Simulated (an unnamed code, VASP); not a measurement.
**Cross-check of GeH between VASP and the unnamed code**

Aim: how closely do two programs agree when they are given the same cell, functional and k mesh? The structure shown is the start of the unnamed-code relaxation below; VASP solves that cell, so the two are compared at the walk's first step.

Program: the unnamed code. Level of theory: plane waves, with VASP 6.6.1 beside it; PBEsol. Results are calculated unless marked as measured.

### 1. The starting structure

The cell holds 4 atoms: 2 Ge and 2 H. Its edges and angles: a = 4.001 Å, b = 4.001 Å, c = 35.000 Å, α = 90.0°, β = 90.0°, γ = 60.0°. It derives from Ge. Vacuum lies along c.

Coordinates:

```cif
data_structure
_symmetry_space_group_name_H-M 'P 1'
_symmetry_Int_Tables_number 1
_cell_length_a 4.0008
_cell_length_b 4.0008
_cell_length_c 35.0000
_cell_angle_alpha 90.000
_cell_angle_beta 90.000
_cell_angle_gamma 60.000
_cell_volume 485.17
loop_
_atom_site_label
_atom_site_type_symbol
_atom_site_fract_x
_atom_site_fract_y
_atom_site_fract_z
_atom_site_occupancy
Ge1 Ge 0.66667 0.66667 0.48833 1
Ge2 Ge 0.00000 0.00000 0.51167 1
H3 H 0.66667 0.66667 0.44405 1
H4 H 0.00000 0.00000 0.55595 1
```

### 2. The unnamed code: relaxation, PBEsol

The unnamed code runs on its PAW soft_1 files.

The two programs are compared at the cell with which this relaxation starts, whose forces are those of its first step.

The input, input.yaml:

```yaml
crystal:
  lattice:
    - [4.000810168, 0.0, 0.0]
    - [2.000405084, 3.4648032412, 0.0]
    - [0.0, 0.0, 35.0]
  atoms:
    - { symbol: Ge, position: [0.666666667, 0.666666667, 0.4883334009] }
    - { symbol: Ge, position: [0.0, 1.0, 0.5116665991] }
    - { symbol: H, position: [0.666666667, 0.666666667, 0.4440476866] }
    - { symbol: H, position: [0.0, 1.0, 0.5559523134] }
  periodic: [true, true, false]
kpoints:
  mp_grid: { grid: [6, 6, 1] }
hamiltonian:
  xc: pbesol
  pseudopotentials: { kind: paw, paw: { folder: soft_1 }, xc_functional: pbe }
scf:
  occupations: { method: fermi_dirac, width: 0.02 }
relax:
  f_tol: 0.02
  max_steps: 100
```

Command:

```
$ dft run input.yaml --threads 3 --pin off --max-ram 92160MiB --backend cuda --events-out ev --progress --plain --runs-dir out --devices 1 --max-vram 13GiB
```

Numbers of over 12 decimals in the logs are rounded to 6 here.

Log:

```text
GPUs: using 1 of 1 available (devices: 1).
Engine: dft, x86_64-unknown-linux-gnu
Pseudopotentials: kind: paw
Pseudopotential: Ge, paw, valence charge 14, recommended cutoff 420 eV (normal), soft_1/Ge.paw
Pseudopotential: H, paw, valence charge 1, recommended cutoff 420 eV (normal), soft_1/H.paw
Functional definition: PBEsol
  exchange = pbesol_x
  correlation = pbesol_c
device memory: the entry about to start is reckoned to put 3.0 GiB on a device that reports 33.0 GiB free (of which the cap on the GPU budget leaves the run 13.0 GiB)
GPU FFT provider: cuFFT
GPU libraries: cuBLAS 13.8.2, cuFFT 12.4.0, cuSOLVER 12.3.4
Crystal: 4 atoms, lattice volume = 485.171 Å³
Basis set: ecut = 420 eV, 9549 PW (Γ), exchange–correlation on 54×54×480 points (8 copies of the dense FFT grid, shifted against one another)
Bands: 19, of which v1, the nominal top of the filled ones, is band 15 counted from 1 (14 counted from 0)
Symmetry: 12 space group operations
Space group: P-3m1 (ITA 164), of the structure as read, at distance tolerance 7.9e-5 Å
k-points: 7 of 36
Non-local potential: Ge, projectors of the file, l = 0: 2, l = 1: 2, l = 2: 3, l = 3: 1
Non-local potential: H, projectors of the file, l = 0: 2, l = 1: 1
PAW form: soft (Blöchl's): semilocal exchange-correlation on the pseudo side does not see the compensation charge
PAW frozen core: Ge, regenerated for the run's functional, and the local potential with it (the file was generated under x = pbe(κ = 0.804, μ = 0.219515), c = pbe(β = 0.066725))
PAW one-centre angular grid: Ge, 590 points (default); XC on 64 Gauss nodes
PAW one-centre angular grid: H, 110 points (default); XC on 64 Gauss nodes
Initial density: superposition of atomic densities (neutral atoms: chi_scale 0, normalization atom)
Initial wavefunctions: pseudopotential atomic-orbital guess
GPU buffer pool allocated for 174960 grid points (all kernels)
GPU transforms: local potential and band sums: pruned to the plane-wave sphere, on 27×27×240
Functional: x = pbesol(κ = 0.804, μ = 0.123457), c = pbesol(β = 0.046)
SCF iter   1: F=—  HF=-8538.265643 eV  |F-HF|=—  |Δ(HF+E_count)|=         —  Δρ=1.97e-2  dr2=1.64e0  ethr=3.10e-3  ⟨swp⟩=9.6  Hψ=844  notcnv=0
preconditioner: auto → Resta (q_TF=auto, 1.716 Å⁻¹)  ε∞=1.3  [insulator: Δε(μ)=1.331 eV  Ē_g=9.534 eV  σ=0.020 eV  W_gap=1.00  n_scr=18 (ndim 8)  ℏωp=5.3 eV  f_vac=0.811  D(μ)=0.00/eV (n_scr^D=0)  ε∞_Penn≈1.3  vacuum switching on, ρ_ref=6.6e-3 e/Å³]
SCF iter   2: F=—  HF=-8537.844312 eV  |F-HF|=—  |Δ(HF+E_count)|=   4.21e-1  Δρ=8.35e-3  dr2=2.99e-1  ethr=3.10e-3  ⟨swp⟩=3.1  Hψ=259  notcnv=0
SCF iter   3: F=—  HF=-8537.765182 eV  |F-HF|=—  |Δ(HF+E_count)|=   7.91e-2  Δρ=8.99e-4  dr2=2.24e-3  ethr=9.97e-4  ⟨swp⟩=4.0  Hψ=263  notcnv=0
SCF iter   4: F=—  HF=-8537.764829 eV  |F-HF|=—  |Δ(HF+E_count)|=   3.52e-4  Δρ=2.64e-4  dr2=2.13e-4  ethr=7.46e-6  ⟨swp⟩=4.0  Hψ=335  notcnv=0
SCF iter   5: F=—  HF=-8537.764984 eV  |F-HF|=—  |Δ(HF+E_count)|=   1.54e-4  Δρ=4.53e-5  dr2=7.22e-6  ethr=7.09e-7  ⟨swp⟩=2.3  Hψ=180  notcnv=0
SCF iter   6: F=-8537.764995 eV  HF=-8537.764995 eV  |F-HF|=6.57e-8  |Δ(HF+E_count)|=   1.15e-5  Δρ=8.72e-6  dr2=3.15e-7  ethr=2.41e-8  ⟨swp⟩=5.9  Hψ=533  notcnv=0
SCF 1 converged in 6 iterations: F = -8537.764995 eV  dr2 = 3.15e-7
  greatest PAW one-centre occupation: 0.998 electrons in one spin orbital (limit 2), on the Ge atom at site 1 (counted from 0), in its partial waves of l = 2
relax step   1: F+E_penalty+E_count = -8537.76499534 eV  Δ(F+E_penalty+E_count) = +0.000e0 eV  max|allowed force component| = 4.668e-1 eV/Å  Δτ_max = 0.0000 Å  (6 SCF iters, dr2 threshold 1.00e-5 eV, accepted)
[...]
relax step   2: F+E_penalty+E_count = -8537.77938256 eV  Δ(F+E_penalty+E_count) = -1.439e-2 eV  max|allowed force component| = 2.858e-1 eV/Å  Δτ_max = 0.0673 Å  (4 SCF iters, dr2 threshold 1.36e-5 eV, accepted)
[...]
relax step   3: F+E_penalty+E_count = -8537.78716735 eV  Δ(F+E_penalty+E_count) = -7.785e-3 eV  max|allowed force component| = 1.556e-2 eV/Å  Δτ_max = 0.0242 Å  (4 SCF iters, dr2 threshold 5.11e-6 eV, accepted)
[...]
relax step   4: F+E_penalty+E_count = -8537.78716819 eV  Δ(F+E_penalty+E_count) = -8.399e-7 eV  max|allowed force component| = 1.539e-2 eV/Å  Δτ_max = 0.0000 Å  (3 SCF iters, accepted)
SCF converged after 3 iterations
Free energy (F): -8537.787168 eV
Harris-Foulkes:  -8537.787168 eV  (|F-HF|=5.03e-8)
Internal energy: -8537.787168 eV  (E = F + TS)
E sigma→0 (E₀):  -8537.787168 eV
Fermi energy:    -4.224263 eV
--- Per-component energies (eV) ---
  E_band       = -672.780669
  E_kinetic    = 211.133245
  E_local      = -50930.435333  (includes V_loc(G=0)·N_el)
  E_nonlocal   = 442.089617
  E_hartree    = 25172.385016
  E_xc         = -158.337341
  E_vxc        = -151.334991  (∫ρ·V_xc dr)
  E_paw        = -3948.243452  (= ΣΔE_a)
  E_vpaw       = -588.987649  (= ΣTr[D̂ρ^β])
  E_aug_tail   = -0.001782  (compensation charges beyond the density's cutoff)
  E_ewald      = 20671.786986
  E_core_change = 1.835876  (= ΣΔE_core)
  E_smearing   = -0.000000  (= −TS)
  E_closure    = -0.000000  (closes the sum)
  Σ components = -8537.787168   (vs F -8537.787168, Δ=0.00e0)
--- Forces (eV/Å), atoms counted from 1 ---
  atom   1  Ge     0.00000000     0.00000000    -0.01539074
  atom   2  Ge     0.00000000    -0.00000000     0.01539074
  atom   3  H      0.00000000    -0.00000000     0.00606302
  atom   4  H     -0.00000000     0.00000000    -0.00606302
  max |Σ_I F_I| component: 2.02e-18 eV/Å
--- Relaxed structure (4 steps of the walk, 4 accepted, 0 SCFs on fresh bases) ---
  F+E_penalty+E_count = -8537.78716819 eV   max|allowed force component| = 1.539e-2 eV/Å
  cell:  # Å, volume = 485.1707 Å³
    - [4.000810, 0.0, 0.0]
    - [2.000405, 3.464803, 0.0]
    - [0.0, 0.0, 35.0]
  atoms:
    - { symbol: Ge, position: [0.666667, 0.666667, 0.489465] }
    - { symbol: Ge, position: [0.0, 1.0, 0.510535] }
    - { symbol: H, position: [0.666667, 0.666667, 0.445279] }
    - { symbol: H, position: [0.0, 1.0, 0.554721] }
```

Elapsed: 13 s, on 1 × NVIDIA H100 80GB HBM3 (shared by up to 6 runs) with 3 threads of AMD EPYC 7R13 (Zen 3), shared host; peak memory 0.98 GiB.

The column dr2 measures how far the density is from self-consistency, as an energy; F and HF (Harris–Foulkes) agree once it is small.

### 3. VASP: single point, PBEsol, start cell, pair 1

The same cell, functional, mesh and smearing now go to VASP, with its own data sets.

Lines of VASP's logs that name or quote its potential files are left out.

The input, INCAR:

```
SYSTEM = GeH
PREC = Accurate
ENCUT = 410
EDIFF = 1E-06
NELM = 120
ISMEAR = -1
SIGMA = 0.02
LREAL = .FALSE.
ALGO = Normal
GGA = PS
NBANDS = 21
LORBIT = 11
LWAVE = .FALSE.
LCHARG = .FALSE.
ISIF = 2
LDIPOL = .TRUE.
IDIPOL = 3
DIPOL = 0.5 0.5 0.5
LVHAR = .TRUE.
LASPH = .TRUE.
GGA_COMPAT = .FALSE.
EFERMI = MIDGAP
NELMDL = -8
KPAR = 2
```

The input, POSCAR:

```
GeH
1.0
    4.0008101680      0.0000000000      0.0000000000
    2.0004050840      3.4648032412      0.0000000000
    0.0000000000      0.0000000000     35.0000000000
Ge H
2 2
Direct
    0.6666665610      0.6666666777      0.4883334000
    0.9999998944      0.0000000111      0.5116666000
    0.6666665610      0.6666666777      0.4440476857
    0.9999998944      0.0000000111      0.5559523143
```

The input, KPOINTS:

```
Automatic mesh
0
Gamma
6 6 1
0 0 0
```

The projector-augmented-wave data sets are Ge_d and H (PBE family, release 64).

Command:

```
$ mpirun -np 2 vasp_std
```

Log:

```text
[banner, memory and clock lines left out]
running    2 mpi-ranks, on    1 nodes
 distrk:  each k-point on    1 cores,    2 groups
 distr:  one band on    1 cores,    1 groups

 POSCAR found type information on POSCAR GeH
 POSCAR found :  2 types and       4 ions
|                                                                             |
|               ----> ADVICE to this user running VASP <----                  |
|                                                                             |
|     You enforced a specific xc type in the INCAR file but a different       |
|     [... a line on the potential file left out ...]
|     I HOPE YOU KNOW WHAT YOU ARE DOING!                                     |
|                                                                             |

 LDA part: xc-table for (Slater+PW92), standard interpolation
 POSCAR, INCAR and KPOINTS ok, starting setup
 FFT: planning ... GRIDC
 FFT: planning ... GRID_SOFT
 FFT: planning ... GRID
 WAVECAR not read
 entering main loop
       N       E                     dE             d eps       ncg     rms          rms(c)
DAV:   1     0.150215067352E+03    0.15022E+03   -0.13170E+04   366   0.110E+03
DAV:   2    -0.858464520060E+00   -0.15107E+03   -0.14494E+03   433   0.243E+02
DAV:   3    -0.158808262261E+02   -0.15022E+02   -0.14989E+02   370   0.101E+02
DAV:   4    -0.165105282268E+02   -0.62970E+00   -0.62929E+00   381   0.252E+01
DAV:   5    -0.165474348422E+02   -0.36907E-01   -0.36906E-01   419   0.557E+00
DAV:   6    -0.165480233188E+02   -0.58848E-03   -0.58848E-03   421   0.623E-01
DAV:   7    -0.165480429380E+02   -0.19619E-04   -0.19619E-04   437   0.114E-01
DAV:   8    -0.165480435888E+02   -0.65079E-06   -0.65077E-06   392   0.194E-02    0.505E+00
DAV:   9    -0.161390120995E+02    0.40903E+00   -0.15604E-01   355   0.371E+00    0.282E+00
DAV:  10    -0.159379698198E+02    0.20104E+00   -0.36052E-01   349   0.411E+00    0.355E-01
DAV:  11    -0.159327547646E+02    0.52151E-02   -0.44247E-02   376   0.220E+00    0.189E-01
DAV:  12    -0.159318163642E+02    0.93840E-03   -0.48966E-03   354   0.573E-01    0.108E-01
DAV:  13    -0.159309763589E+02    0.84001E-03   -0.15173E-03   456   0.251E-01    0.428E-02
DAV:  14    -0.159310797853E+02   -0.10343E-03   -0.56606E-04   373   0.148E-01    0.351E-02
[...]
DAV:  18    -0.159317009987E+02   -0.90806E-04   -0.19065E-05   358   0.343E-02    0.706E-03
DAV:  19    -0.159318700117E+02   -0.16901E-03   -0.12394E-05   297   0.260E-02    0.544E-03
DAV:  20    -0.159319909825E+02   -0.12097E-03   -0.71797E-06   289   0.177E-02    0.284E-03
DAV:  21    -0.159320343181E+02   -0.43336E-04   -0.29921E-06   307   0.836E-03    0.249E-03
DAV:  22    -0.159320629493E+02   -0.28631E-04   -0.14538E-06   272   0.769E-03    0.459E-04
DAV:  23    -0.159320716676E+02   -0.87183E-05   -0.24662E-07   323   0.223E-03    0.390E-04
DAV:  24    -0.159320758773E+02   -0.42097E-05   -0.86903E-08   277   0.118E-03    0.123E-04
DAV:  25    -0.159320766658E+02   -0.78857E-06   -0.83885E-09   256   0.875E-04
   1 F= -.15932077E+02 E0= -.15932077E+02  d E =-.265446E-14
```

Parts of OUTCAR (step 3):

```text
ion  position               nearest neighbor table
   1  0.667  0.667  0.488-   3 1.55   2 2.45   2 2.45   2 2.45
   2  1.000  0.000  0.512-   4 1.55   1 2.45   1 2.45   1 2.45
   3  0.667  0.667  0.444-   1 1.55
   4  1.000  0.000  0.556-   2 1.55

  LATTYP: Found a hexagonal cell.
 ALAT       =     4.0008101680
 C/A-ratio  =     8.7482281164

 Subroutine GETGRP returns: Found 12 space group operations
 (whereof  6 operations were pure point group operations)

The static configuration has the point symmetry C_3v.
 The point group associated with its full space group is D_3d.

 Found      7 irreducible k-points:

   k-points           NKPTS =      7   k-points in BZ     NKDIM =      7   number of bands    NBANDS=     21

   dimension x,y,z NGX =    28 NGY =   28 NGZ =  240
   dimension x,y,z NGXF=    56 NGYF=   56 NGZF=  480

   ENCUT  =  410.0 eV  30.13 Ry    5.49 a.u.   6.61  6.61 57.79*2*pi/ulx,y,z

   NELECT =      30.0000    total number of electrons

 k-points in reciprocal lattice and weights: Automatic mesh
   0.00000000  0.00000000  0.00000000       0.028
   0.16666667  0.00000000  0.00000000       0.167
   0.33333333  0.00000000  0.00000000       0.167
   0.50000000  0.00000000  0.00000000       0.083
   0.33333333  0.16666667  0.00000000       0.167
   0.50000000  0.16666667  0.00000000       0.333
  -0.33333333  0.33333333  0.00000000       0.056

 dipolmoment           0.000000      0.000000     -0.000000 electrons x Angstroem

 average (electrostatic) potential at core
       1 -82.0623       2 -82.0624       3 -39.7999       4 -39.8000

 E-fermi :  -3.0717

 k-point     1 :       0.0000    0.0000    0.0000
  band No.  band energies     occupation
    ...
     11     -15.0608      2.00000
     12     -10.2545      2.00000
     13      -6.5216      2.00000
     14      -3.6984      2.00000
     15      -3.6984      2.00000
     16      -2.4450      0.00000
     17      -0.2356      0.00000
     18       0.3396      0.00000
     19       0.3396      0.00000
     20       0.5011      0.00000
    ...

 k-point     2 :       0.1667    0.0000    0.0000
  band No.  band energies     occupation
    ...
     11     -14.7686      2.00000
     12     -10.2704      2.00000
     13      -6.5352      2.00000
     14      -5.7630      2.00000
     15      -4.2434      2.00000
     16      -1.2577      0.00000
     17      -0.0136      0.00000
     18       0.3621      0.00000
     19       1.1191      0.00000
     20       1.2817      0.00000
    ...

 k-point     3 :       0.3333    0.0000    0.0000
  band No.  band energies     occupation
    ...
     11     -13.9467      2.00000
     12     -10.7472      2.00000
     13      -7.3442      2.00000
     14      -6.6179      2.00000
     15      -4.9883      2.00000
     16      -1.7370      0.00000
     17       0.1579      0.00000
     18       0.6497      0.00000
     19       1.7051      0.00000
     20       2.2540      0.00000
    ...

  Total       -0.4957860     -0.4957860     -1.0070637      0.0000000      0.0000000     -0.0000000
  in kB       -1.6372322     -1.6372322     -3.3256227      0.0000000      0.0000000     -0.0000000
  external PRESSURE =      -2.2000290 kB  Pullay stress =       0.0000000 kB

  energy-cutoff  :      410.00
  volume of cell :      485.17
      direct lattice vectors                 reciprocal lattice vectors
     4.000810168  0.000000000  0.000000000     0.249949375 -0.144308339  0.000000000
     2.000405084  3.464803241  0.000000000     0.000000000  0.288616678  0.000000000
     0.000000000  0.000000000 35.000000000     0.000000000  0.000000000  0.028571429

 POSITION                                       TOTAL-FORCE (eV/Angst)
 -----------------------------------------------------------------------------------
      4.00081      2.30987     17.09167         0.000000     -0.000000      0.455713
      4.00081      0.00000     17.90833         0.000000      0.000000     -0.455713
      4.00081      2.30987     15.54167        -0.000000     -0.000000      0.110979
      4.00081      0.00000     19.45833         0.000000      0.000000     -0.110979
 -----------------------------------------------------------------------------------
    total drift:                                0.000456     -0.000040     -0.000100

  FREE ENERGIE OF THE ION-ELECTRON SYSTEM (eV)
  ---------------------------------------------------
  free  energy   TOTEN  =       -15.9320766658 eV

  energy  without entropy=      -15.9320766658  energy(sigma->0) =      -15.93207667

 vacuum level on the upper side and lower side of the slab         0.899         0.899

 total charge
# of ion       s       p       d       tot
------------------------------------------
    1        1.096   1.342  10.033  12.471
    2        1.096   1.342  10.033  12.471
    3        0.525   0.012   0.000   0.538
    4        0.525   0.012   0.000   0.538
--------------------------------------------------
tot          3.244   2.708  20.066  26.017

[... 3 further parts left out ...]
```

### 4. Side by side

Known differences besides the potentials themselves: the unnamed code cuts the interaction across the vacuum, VASP repeats the sheet with a dipole correction (LDIPOL); the cutoff is 420 eV in the unnamed code and 410 eV in VASP; the unnamed code makes its cores anew for this functional, VASP keeps those of its PBE data sets. Total energies have different zeros and are not compared.

Forces (eV/Å; atoms numbered as in POSCAR):

```
atom       unnamed x, y, z          VASP x, y, z
 Ge1   0.000, 0.000, 0.467   0.000, 0.000, 0.456
 Ge2  0.000, 0.000, -0.467  0.000, 0.000, -0.456
  H3   0.000, 0.000, 0.096   0.000, 0.000, 0.111
  H4  0.000, 0.000, -0.096  0.000, 0.000, -0.111
```

The forces differ by 7.5 meV/Å r.m.s., which is 3.9 % of the r.m.s. force of 0.191 eV/Å (both taken over all components). Where the cell holds vacuum, a pressure given here is an average over it and none of the material.

### 5. The unnamed code: relaxation, PBEsol

The two programs are compared at the cell with which this relaxation starts, whose forces are those of its first step. This pair takes another composition, Ge2H, with 6 atoms.

The structure compared here is the start of the unnamed-code relaxation; VASP solves that cell, so the two are compared at the walk's first step.

input.yaml, the sections that differ from step 2:

```yaml
crystal:
  lattice:
    - [4.000810168, 0.0, 0.0]
    - [-2.000405084, 3.4648032412, 0.0]
    - [0.0, 0.0, 41.6]
  atoms:
    - { symbol: Ge, position: [0.333333333, 0.666666667, 0.4509217575] }
    - { symbol: Ge, position: [0.0, 0.0, 0.4705530541] }
    - { symbol: Ge, position: [0.0, 0.0, 0.5294469459] }
    - { symbol: Ge, position: [0.666666667, 0.333333333, 0.5490782425] }
    - { symbol: H, position: [0.333333333, 0.666666667, 0.4136621424] }
    - { symbol: H, position: [0.666666667, 0.333333333, 0.5863378576] }
  periodic: [true, true, false]
# kpoints, hamiltonian, scf, relax: as in step 2
```

Command:

```
$ dft run input.yaml --threads 3 --pin off --max-ram 92160MiB --backend cuda --events-out ev --progress --plain --runs-dir out --devices 1 --max-vram 13GiB
```

Log:

```text
GPUs: using 1 of 1 available (devices: 1).
[...]
GPU FFT provider: cuFFT
GPU libraries: cuBLAS 13.8.2, cuFFT 12.4.0, cuSOLVER 12.3.4
Crystal: 6 atoms, lattice volume = 576.660 Å³
Basis set: ecut = 420 eV, 11371 PW (Γ), exchange–correlation on 54×54×576 points (8 copies of the dense FFT grid, shifted against one another)
Bands: 35, of which v1, the nominal top of the filled ones, is band 29 counted from 1 (28 counted from 0)
[...]
cell:  # Å, volume = 576.6600 Å³
    - [4.000810, 0.0, 0.0]
    - [-2.000405, 3.464803, 0.0]
    - [0.0, 0.0, 41.6]
  atoms:
    - { symbol: Ge, position: [0.333333, 0.666667, 0.451954] }
    - { symbol: Ge, position: [1.3345294254330389e-19, 0, 0.470726] }
    - { symbol: Ge, position: [-1.3345294254330396e-19, 0, 0.529274] }
    - { symbol: Ge, position: [0.666667, 0.333333, 0.548046] }
    - { symbol: H, position: [0.333333, 0.666667, 0.414655] }
    - { symbol: H, position: [0.666667, 0.333333, 0.585345] }
[key lines of the parts left out:]
SCF converged after 3 iterations
Free energy (F): -17044.704418 eV
Fermi energy:    -4.179853 eV
```

Run time: 13 s. Hardware: 1 × NVIDIA H100 80GB HBM3 (shared by up to 6 runs) with 3 threads of AMD EPYC 7R13 (Zen 3), shared host; peak memory 1 GiB.

(Part 1 of 2 ends here.)

[Lines on the potential files, build, host, timing and source positions are cut from VASP's logs without a mark.]

[Logs are printed without paths, hosts, clocks, repeated set-up lines and the standing remarks that a program may print on its own settings, such as how far it seeks lower states.]

[Hosts, paths, dates, database ids (printed as entryN), source tags and the programs' standing remarks are cut or masked in the printed files.]

[VASP runs that did not converge can be left out without a line of their own.]
